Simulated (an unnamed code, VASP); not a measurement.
**InCl3 (InCl3 monolayer) in two plane-wave programs**

One calculation is typed for both programs; each brings its own data sets. How far apart do they land? Of the first pair: The structure shown is the start of the unnamed-code relaxation below; VASP solves that cell, so the two are compared at the walk's first step.

Main program and level: unnamed code; plane waves, with VASP 6.6.1 beside it; LDA.

## 1. The structure

The cell holds 8 atoms: 6 Cl and 2 In. Its edges and angles: a = 6.051 Å, b = 6.052 Å, c = 36.559 Å, α = 90.0°, β = 90.0°, γ = 120.0°. Vacuum lies along c.

## 2. The unnamed code: relaxation, LDA

The unnamed code runs on its default PAW (the set named soft_2) files.

The two programs are compared at the cell with which this relaxation starts, whose forces are those of its first step.

Contents of input.yaml:

```yaml
crystal:
  lattice:
    - [6.0515, 0.0, 0.0]
    - [-3.02575, 5.240752731, 0.0]
    - [0.0, 0.0, 36.5594840013]
  atoms:
    - { symbol: Cl, position: [0.64, 0.0, 0.4622603535] }
    - { symbol: Cl, position: [0.0, 0.64, 0.4622603535] }
    - { symbol: Cl, position: [0.36, 0.36, 0.4622603535] }
    - { symbol: In, position: [0.3333333333, 0.6666666667, 0.5] }
    - { symbol: In, position: [0.6666666667, 0.3333333333, 0.5] }
    - { symbol: Cl, position: [0.36, 0.0, 0.5377396465] }
    - { symbol: Cl, position: [0.0, 0.36, 0.5377396465] }
    - { symbol: Cl, position: [0.64, 0.64, 0.5377396465] }
  periodic: [true, true, false]
kpoints:
  mp_grid: { grid: [6, 6, 1] }
hamiltonian:
  xc: lda
scf:
  occupations: { method: fermi_dirac, width: 0.05 }
  convergence: { dr2_threshold: 1.0e-09 }
relax:
  f_tol: 0.004
  max_steps: 90
  cell: {}
output:
  write_potential: true
  write_density: true
  volumetric_format: npy
```

Started as:

```
> dft run input.yaml --threads 4 --pin off --max-ram 12288MiB --backend cpu --events-out ev --progress --plain --runs-dir out
```

Numbers of over 12 decimals in the logs are rounded to 6 here.

Log:

```text
Warning: relax.cell: scf.convergence.dr2_threshold = 1e-9 eV is looser than the 4.91387113866e-10 eV advised for a relaxation that steers and ends on the stress (1e-10 eV for each atom of the cell: 8, times the square of relax.cell.stress_2d_tol = 0.05 N/m over 12.8 Å (the atoms' height at the walk's start and 5 Å past either face), 3.919e-2 GPa, over a crystal's default 0.05). What an SCF threshold leaves in a stress goes as its square root, and in the free energy as the threshold itself, and one threshold admits the most on a small cell: [figures from the program's tests cut] Set scf.convergence.dr2_threshold to 4.91387113866e-10 eV or tighter. [rest of the remark cut]
Engine: dft, aarch64-unknown-linux-gnu
Pseudopotentials: kind: paw
Pseudopotential: Cl, paw, valence charge 7, recommended cutoff 420 eV (normal), Cl.paw
Pseudopotential: In, paw, valence charge 13, recommended cutoff 420 eV (normal), In.paw
Functional definition: SPW92
  exchange = slater_x
  correlation = pw_c
Crystal: 8 atoms, lattice volume = 1159.463 Å³
Basis set: ecut = 420 eV, 22605 PW (Γ)
Bands: 42, of which v1, the nominal top of the filled ones, is band 34 counted from 1 (33 counted from 0)
Symmetry: 12 space group operations
Space group: P-31m (ITA 162), of the structure as read, at distance tolerance 1.1e-4 Å
k-points: 7 of 36
Non-local potential: Cl, projectors of the file, l = 0: 2, l = 1: 2, l = 2: 2
Non-local potential: In, projectors of the file, l = 0: 2, l = 1: 2, l = 2: 2, l = 3: 2
PAW form: soft (Blöchl's): semilocal exchange-correlation on the pseudo side does not see the compensation charge
PAW frozen core: Cl, regenerated for the run's functional, and the local potential with it (the file was generated under x = pbe(κ = 0.804, μ = 0.219515), c = pbe(β = 0.066725))
PAW frozen core: In, regenerated for the run's functional, and the local potential with it (the file was generated under x = pbe(κ = 0.804, μ = 0.219515), c = pbe(β = 0.066725))
PAW one-centre angular grid: Cl, 110 points (default); XC on 64 Gauss nodes
PAW one-centre angular grid: In, 590 points (default); XC on 64 Gauss nodes
Initial density: superposition of atomic densities (neutral atoms: chi_scale 0, normalization atom), corrected by the library's trained network
Initial wavefunctions: pseudopotential atomic-orbital guess
Functional: x = slater, c = lda
SCF iter   1: F=—  HF=-17186.303777 eV  |F-HF|=—  |Δ(HF+E_count)|=         —  Δρ=3.20e-3  dr2=9.09e-2  ethr=1.77e-3  ⟨swp⟩=15.4  Hψ=2207  notcnv=0  defer=5
preconditioner: auto → Resta (q_TF=auto, 1.701 Å⁻¹)  ε∞=1.4  [insulator: Δε(μ)=4.881 eV  Ē_g=14.344 eV  σ=0.050 eV  W_gap=1.00  n_scr=108 (ndim 8)  ℏωp=9.0 eV  f_vac=0.818  D(μ)=0.00/eV (n_scr^D=0)  ε∞_Penn≈1.4  vacuum switching on, ρ_ref=1.5e-2 e/Å³]
SCF iter   2: F=—  HF=-17186.273228 eV  |F-HF|=—  |Δ(HF+E_count)|=   3.05e-2  Δρ=1.26e-3  dr2=9.08e-3  ethr=1.34e-4  ⟨swp⟩=3.7  Hψ=748  notcnv=0  defer=18
SCF iter   3: F=—  HF=-17186.271018 eV  |F-HF|=—  |Δ(HF+E_count)|=   2.21e-3  Δρ=3.45e-4  dr2=1.11e-3  ethr=1.34e-5  ⟨swp⟩=2.0  Hψ=500  notcnv=0  defer=18
SCF iter   4: F=—  HF=-17186.270844 eV  |F-HF|=—  |Δ(HF+E_count)|=   1.74e-4  Δρ=8.45e-5  dr2=1.25e-4  ethr=1.64e-6  ⟨swp⟩=3.0  Hψ=618  notcnv=0  defer=18
SCF iter   5: F=—  HF=-17186.270832 eV  |F-HF|=—  |Δ(HF+E_count)|=   1.13e-5  Δρ=1.37e-5  dr2=1.63e-6  ethr=1.83e-7  ⟨swp⟩=2.6  Hψ=516  notcnv=0  defer=18
SCF iter   6: F=—  HF=-17186.270807 eV  |F-HF|=—  |Δ(HF+E_count)|=   2.56e-5  Δρ=5.04e-6  dr2=2.72e-7  ethr=2.39e-9  ⟨swp⟩=3.1  Hψ=740  notcnv=0  defer=18
SCF iter   7: F=—  HF=-17186.270807 eV  |F-HF|=—  |Δ(HF+E_count)|=   7.37e-8  Δρ=1.37e-6  dr2=1.18e-8  ethr=4.00e-10  ⟨swp⟩=3.3  Hψ=669  notcnv=0  defer=18
SCF iter   8: F=-17186.270807 eV  HF=-17186.270807 eV  |F-HF|=1.82e-11  |Δ(HF+E_count)|=   2.63e-9  Δρ=2.08e-7  dr2=3.98e-10  ethr=1.47e-12  ⟨swp⟩=11.3  Hψ=2549  notcnv=0
SCF 1 converged in 8 iterations: F = -17186.270807 eV  dr2 = 3.98e-10
  greatest PAW one-centre occupation: 0.990 electrons in one spin orbital (limit 2), on the In atom at site 4 (counted from 0), in its partial waves of l = 2
relax step   1: F+E_penalty+E_count = -17186.27080661 eV  Δ(F+E_penalty+E_count) = +0.000e0 eV  max|allowed force component| = 1.469e0 eV/Å  Δτ_max = 0.0000 Å  P = +6.739 N/m  Ω = 1159.463 Å³  fix = [c, alpha, beta]  reactions: c +0.000 N/m  (8 SCF iters, accepted)
[...]
Initial wavefunctions: pseudopotential atomic-orbital guess (no wavefunctions were taken with the density)
iter 1 solved again at ethr=6.76e-7 eV; its pass at ethr=3.10e-3 eV (dr2=4.60e-4 eV) is discarded
SCF iter   1: F=—  HF=-17187.184348 eV  |F-HF|=—  |Δ(HF+E_count)|=         —  Δρ=3.32e-5  dr2=1.83e-6  ethr=6.76e-7  ⟨swp⟩=5.1  Hψ=3124  notcnv=0
preconditioner: auto → Resta (q_TF=auto, 1.677 Å⁻¹)  ε∞=1.4  [insulator: Δε(μ)=3.981 eV  Ē_g=13.741 eV  σ=0.050 eV  W_gap=1.00  n_scr=108 (ndim 8)  ℏωp=8.6 eV  f_vac=0.817  D(μ)=0.00/eV (n_scr^D=0)  ε∞_Penn≈1.4  vacuum switching on, ρ_ref=1.4e-2 e/Å³]
SCF iter   2: F=—  HF=-17187.184254 eV  |F-HF|=—  |Δ(HF+E_count)|=   9.47e-5  Δρ=1.56e-5  dr2=4.21e-7  ethr=2.70e-9  ⟨swp⟩=2.9  Hψ=627  notcnv=0
SCF iter   3: F=—  HF=-17187.184323 eV  |F-HF|=—  |Δ(HF+E_count)|=   6.95e-5  Δρ=3.85e-6  dr2=7.76e-8  ethr=6.19e-10  ⟨swp⟩=2.7  Hψ=568  notcnv=0
SCF iter   4: F=—  HF=-17187.184332 eV  |F-HF|=—  |Δ(HF+E_count)|=   8.91e-6  Δρ=7.75e-7  dr2=6.77e-9  ethr=1.14e-10  ⟨swp⟩=2.4  Hψ=569  notcnv=0
SCF iter   5: F=-17187.184333 eV  HF=-17187.184333 eV  |F-HF|=1.30e-8  |Δ(HF+E_count)|=   6.80e-7  Δρ=1.29e-7  dr2=1.63e-10  ethr=1.47e-12  ⟨swp⟩=22.4  Hψ=2833  notcnv=0
SCF 7 converged in 5 iterations: F = -17187.184333 eV  dr2 = 1.63e-10
relax step   7: F+E_penalty+E_count = -17187.18433263 eV  Δ(F+E_penalty+E_count) = -2.466e-3 eV  max|allowed force component| = 5.071e-4 eV/Å  Δτ_max = 0.0000 Å  P = -0.001 N/m  Ω = 1261.139 Å³  fix = [c, alpha, beta]  reactions: c -0.000 N/m  stress off target by 1.09e-3 N/m on what of the cell is left free  SCF on the basis re-selected at this cell (its energy is not comparable with the rows above)  (5 SCF iters)
basis re-selected at this cell: Δ(F+E_penalty+E_count) = -2.466e-3 eV, ΔP = -0.002 N/m vs the last step (what re-selecting the basis moved, of the pressure what is left beyond the Pulay correction that the steps carried, after the strain that the cell walked since its last selection, with what the two solves' SCF thresholds leave and, on support functions, any second-order correction that the steps lacked; it is no m [...]
WARN: The output density's exchange-correlation potential varies sharply where the density is thin. Do not read a vacuum level from v_tot or v_xc, or from such a field of the output density. On a cell that repeats whose density bears no net charge and no dipole along the vacuum's axis use v_es (v_loc + v_h of the components); under efield.dipole_correction with no amplitude use v_es + v_field, which holds any externa [...]
SCF converged after 5 iterations
Free energy (F): -17187.184333 eV
Harris-Foulkes:  -17187.184333 eV  (|F-HF|=1.30e-8)
Internal energy: -17187.184333 eV  (E = F + TS)
E sigma→0 (E₀):  -17187.184333 eV
Fermi energy:    -6.192204 eV
--- Per-component energies (eV) ---
  E_band       = -1022.236076
  E_kinetic    = 1455.291612
  E_local      = -97938.754166  (includes V_loc(G=0)·N_el)
  E_nonlocal   = 928.101815
  E_hartree    = 48033.470354
  E_xc         = -1057.038605
  E_vxc        = -924.413353  (∫ρ·V_xc dr)
  E_paw        = -11791.203735  (= ΣΔE_a)
  E_vpaw       = -609.405020  (= ΣTr[D̂ρ^β])
  E_aug_tail   = 0.000657  (compensation charges beyond the density's cutoff)
  E_ewald      = 43181.235710
  E_core_change = 1.712023  (= ΣΔE_core)
  E_smearing   = -0.000000  (= −TS)
  E_closure    = -0.000000  (closes the sum)
  Σ components = -17187.184333   (vs F -17187.184333, Δ=0.00e0)
--- Forces (eV/Å), atoms counted from 1 ---
  atom   1  Cl    -0.00050712     0.00000000     0.00044242
  atom   2  Cl     0.00025356    -0.00043918     0.00044242
  atom   3  Cl     0.00025356     0.00043918     0.00044242
  atom   4  In     0.00000000    -0.00000000     0.00000000
  atom   5  In    -0.00000000     0.00000000    -0.00000000
  atom   6  Cl     0.00050712     0.00000000    -0.00044242
  atom   7  Cl    -0.00025356     0.00043918    -0.00044242
  atom   8  Cl    -0.00025356    -0.00043918    -0.00044242
  max |Σ_I F_I| component: 1.39e-17 eV/Å
--- 2D stress c σ (N/m, compression-positive) ---
       -0.001085       0.000000       0.000000
        0.000000      -0.001085       0.000000
        0.000000       0.000000      -0.000000
  P = ½ c Tr σ = -0.0011 N/m
--- Band table (eV; the first three rows and the last of 7) ---
  k-point 0: bands = [... 30 lower, -8.3879, -8.3879, -8.2626, -8.2626, -4.2778, -3.8387, -1.8190 (-1.8190°), -0.3850 (-0.3854°), ... 4 higher]
  k-point 1: bands = [... 30 lower, -8.6132, -8.5022, -8.3164, -8.2778, -4.1021, -3.8534, -1.5184 (-1.5184°), -0.6424 (-0.6424°), ... 4 higher]
  k-point 2: bands = [... 30 lower, -8.5114, -8.4253, -8.4137, -8.3954, -3.9803, -3.7956, -1.0313 (-1.0313°), -0.7601 (-0.7601°), ... 4 higher]
  k-point 6: bands = [... 30 lower, -8.5779, -8.4103, -8.2794, -8.2794, -3.9400, -3.9400, -1.2218, -1.2218, ... 4 higher]
  ° read free of the cell's end (the report's vacuum.weakly_bound_levels)
--- Relaxed structure (6 steps of the walk, 6 accepted, 1 SCFs on fresh bases) ---
  F+E_penalty+E_count = -17187.18433263 eV   max|allowed force component| = 5.071e-4 eV/Å   (the final SCF, on the basis selected at the relaxed cell)
  cell:  # Å, volume = 1261.1393 Å³
    - [6.311262, 0.0, 0]
    - [-3.155631, 5.465713, 0]
    - [0, 0, 36.5594840013]
  atoms:
    - { symbol: Cl, position: [0.649694, -3.31006549062193e-19, 0.460786] }
    - { symbol: Cl, position: [-1.1102230246251565e-16, 0.649694, 0.460786] }
    - { symbol: Cl, position: [0.350306, 0.350306, 0.460786] }
    - { symbol: In, position: [0.333333, 0.666667, 0.500000] }
    - { symbol: In, position: [0.666667, 0.333333, 0.500000] }
    - { symbol: Cl, position: [0.350306, -3.310065490621858e-19, 0.539214] }
    - { symbol: Cl, position: [2.7755575615628914e-17, 0.350306, 0.539214] }
    - { symbol: Cl, position: [0.649694, 0.649694, 0.539214] }
```

The job ended after 41 s (4 threads of Arm Neoverse V2, shared host; peak memory 1.8 GiB).

## 3. VASP: single point, LDA, start cell, pair 1

The same cell, functional (in two slightly different forms), mesh and smearing now go to VASP, with its own data sets.

Lines of VASP's logs that name or quote its potential files are left out.

Contents of INCAR:

```
SYSTEM = InCl3
PREC = Accurate
ENCUT = 400
EDIFF = 1E-06
NELM = 120
ISMEAR = -1
SIGMA = 0.05
LREAL = .FALSE.
ALGO = Normal
GGA = CA
NBANDS = 42
LORBIT = 11
LWAVE = .FALSE.
LCHARG = .FALSE.
ISIF = 2
LDIPOL = .TRUE.
IDIPOL = 3
DIPOL = 0.5 0.5 0.5
LVHAR = .TRUE.
LASPH = .TRUE.
GGA_COMPAT = .FALSE.
EFERMI = MIDGAP
NELMDL = -8
KPAR = 2
```

Contents of POSCAR:

```
InCl3
1.0
    6.0515000000      0.0000000000      0.0000000000
   -3.0257500000      5.2407530000      0.0000000000
    0.0000000000      0.0000000000     36.5594840000
Cl In
6 2
Direct
    0.6400000000      0.0000000000      0.4622603536
    0.0000000076      0.6400000153      0.4622603536
    0.3599999924      0.3599999847      0.4622603536
    0.3600000000      0.0000000000      0.5377396464
    0.9999999924      0.3599999847      0.5377396464
    0.6400000076      0.6400000153      0.5377396464
    0.3333333015      0.6666666031      0.5000000000
    0.6666666985      0.3333333969      0.5000000000
```

Contents of KPOINTS:

```
Automatic mesh
0
Gamma
6 6 1
0 0 0
```

Potentials, in the order of the species: Cl and In_d (LDA family, release 64).

Started as:

```
> mpirun -np 2 vasp_std
```

Log:

```text
[banner, memory and clock lines left out]
running    2 mpi-ranks, on    1 nodes
 distrk:  each k-point on    1 cores,    2 groups
 distr:  one band on    1 cores,    1 groups

 POSCAR found type information on POSCAR ClIn
 POSCAR found :  2 types and       8 ions
 LDA part: xc-table for (Slater(with rela. corr.)+CA(PZ))
 , standard interpolation
 POSCAR, INCAR and KPOINTS ok, starting setup
 FFT: planning ... GRIDC
 FFT: planning ... GRID_SOFT
 FFT: planning ... GRID
 WAVECAR not read
 entering main loop
       N       E                     dE             d eps       ncg     rms          rms(c)
DAV:   1     0.618868028879E+03    0.61887E+03   -0.21079E+04   724   0.945E+02
DAV:   2     0.105083483140E+03   -0.51378E+03   -0.49506E+03   832   0.250E+02
DAV:   3    -0.213084060305E+02   -0.12639E+03   -0.12592E+03   694   0.144E+02
DAV:   4    -0.286742251733E+02   -0.73658E+01   -0.73424E+01   774   0.459E+01
DAV:   5    -0.288728161819E+02   -0.19859E+00   -0.19840E+00   848   0.741E+00
DAV:   6    -0.288772663039E+02   -0.44501E-02   -0.44489E-02   880   0.115E+00
DAV:   7    -0.288774184152E+02   -0.15211E-03   -0.15209E-03   840   0.190E-01
DAV:   8    -0.288774215071E+02   -0.30918E-05   -0.30915E-05   912   0.274E-02    0.168E+01
DAV:   9    -0.278230741740E+02    0.10543E+01   -0.18838E+00   856   0.203E+01    0.111E+01
DAV:  10    -0.277212216509E+02    0.10185E+00   -0.14890E+00   924   0.133E+01    0.191E+00
DAV:  11    -0.276790557364E+02    0.42166E-01   -0.42381E-01   900   0.887E+00    0.124E+00
DAV:  12    -0.276803531937E+02   -0.12975E-02   -0.27267E-02   702   0.827E-01    0.541E-01
DAV:  13    -0.276804862193E+02   -0.13303E-03   -0.25868E-03   864   0.924E-01    0.245E-01
DAV:  14    -0.276806072637E+02   -0.12104E-03   -0.86321E-04   920   0.324E-01    0.866E-02
[...]
DAV:  21    -0.276813372916E+02   -0.40385E-04   -0.31164E-06   530   0.841E-03    0.121E-02
DAV:  22    -0.276813481960E+02   -0.10904E-04   -0.75787E-07   488   0.796E-03    0.337E-03
DAV:  23    -0.276813646705E+02   -0.16475E-04   -0.40542E-07   450   0.788E-03    0.564E-03
DAV:  24    -0.276813689722E+02   -0.43017E-05   -0.21245E-07   486   0.275E-03    0.227E-03
DAV:  25    -0.276813753192E+02   -0.63470E-05   -0.19874E-07   460   0.704E-03    0.240E-03
DAV:  26    -0.276813796179E+02   -0.42987E-05   -0.15535E-07   470   0.435E-03    0.119E-03
DAV:  27    -0.276813808399E+02   -0.12220E-05   -0.72096E-08   484   0.160E-03    0.473E-04
DAV:  28    -0.276813816136E+02   -0.77374E-06   -0.27268E-08   446   0.136E-03
   1 F= -.27681382E+02 E0= -.27681382E+02  d E =-.303686E-22
```

(Part 1 of 2 ends here.)

[Lines on the potential files, build, host, timing and source positions are cut from VASP's logs without a mark.]

[Logs are printed without paths, hosts, clocks, repeated set-up lines and the standing remarks that a program may print on its own settings, such as how far it seeks lower states.]

[Hosts, paths, dates, database ids (printed as entryN), source tags and the programs' standing remarks are cut or masked in the printed files.]

[VASP runs that did not converge can be left out without a line of their own.]
